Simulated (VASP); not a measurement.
Write the native input for VASP 6.6.1 that does the following.

| Quantity | Value |
| --- | --- |
| Task | single point |
| Functional | PBE |
| Potentials or basis | VASP PAW PBE potentials, release 64 (K_sv, Os, C) |
| Cutoff | 520 eV |
| k mesh | 3 × 3 × 4 |
| Occupations | gaussian, width 0.1 eV |
| Spin | no spin polarisation |
| Dipole correction | no |
| Further INCAR settings | ALGO = Fast; EDIFF = 1e-06; NBANDS = 32 |

The structure of K2Os3C lies in POSCAR:

```
K2Os3C
1.0
    5.7850168000      0.0000000000      0.0000000000
   -2.8925084000      5.0099715100      0.0000000000
    0.0000000000      0.0000000000      4.4784208100
K Os C
2 3 1
Direct
    0.6666666700      0.3333333300      0.0000000000
    0.3333333300      0.6666666700      0.0000000000
    0.0000000000      0.5000000000      0.5000000000
    0.5000000000      0.5000000000      0.5000000000
    0.5000000000      0.0000000000      0.5000000000
    0.0000000000      0.0000000000      0.0000000000
```

The cell was built by a generator and needn't be a form met in nature.

The cell isn't the ideal one: species swapped into the CeAl3Pt2 type (P6/mmm, No. 191).

The input as run:

INCAR

```
SYSTEM = K2Os3C
PREC = Accurate
ENCUT = 520
EDIFF = 1E-6
ISMEAR = 0
SIGMA = 0.1
LREAL = .FALSE.
LASPH = .TRUE.
NELM = 100
ALGO = Fast
ISIF = 2
LWAVE = .FALSE.
LCHARG = .TRUE.
GGA = PE
LELF = .TRUE.
LVHAR = .TRUE.
NBANDS = 32
```

KPOINTS

```
regular mesh
0
G
  3 3 4
  0 0 0
```

Potentials or basis: VASP PAW PBE potentials, release 64 (K_sv, Os, C).

Run with:

```sh
$ cat potpaw_PBE.64/K_sv/POTCAR potpaw_PBE.64/Os/POTCAR potpaw_PBE.64/C/POTCAR > POTCAR
$ mpirun -np 1 vasp_std > vasp.out
```

It gave:

| Property | Result |
| --- | --- |
| Pressure | -0.9 GPa |
| Band gap on the k mesh | none (metal or under the smearing width) |

Caveat: the k mesh is coarse (spacing up to 0.42 Å⁻¹), so the values aren't converged.

It took 2.1 min on 1 thread of AMD EPYC 7R43 64-Core Processor (Zen 3), on a shared host, peak memory 0.24 GiB.
